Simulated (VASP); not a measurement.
A cell of Hf (hcp) near equilibrium:

```
Hf
1.0
    1.60046    -2.77208     0.00000
    1.60046     2.77208     0.00000
    0.00000     0.00000     5.05871
Hf
2
Direct
  0.33333   0.66667   0.25000
  0.66667   0.33333   0.75000
```

The numbers are results of PBE GGA, VASP's PBE PAW potentials (set 64) (plane waves; VASP), not measurements.

```tsv
run	ΔE (meV/atom)	σxx	σyy	σzz	largest shear component, with its sign (GPa)	largest force (eV/Å)
as it is	0.0	-0.03	-0.03	0.10	0.00	0.000
after one change	7.7	-1.82	-3.68	-3.67	0.00	0.037
```
Stress is in GPa, positive when the cell is compressed.

Q: What was changed between the two runs?
A. biaxial strain of -4.0 % in the xy plane
B. atom 2 (Hf) moved by -0.150 Å along z
C. biaxial strain of +1.5 % in the yz plane
D. atom 1 (Hf) moved by 0.100 Å along z

A: C, biaxial strain of +1.5 % in the yz plane

The crystal is elemental Hf in the hcp structure.
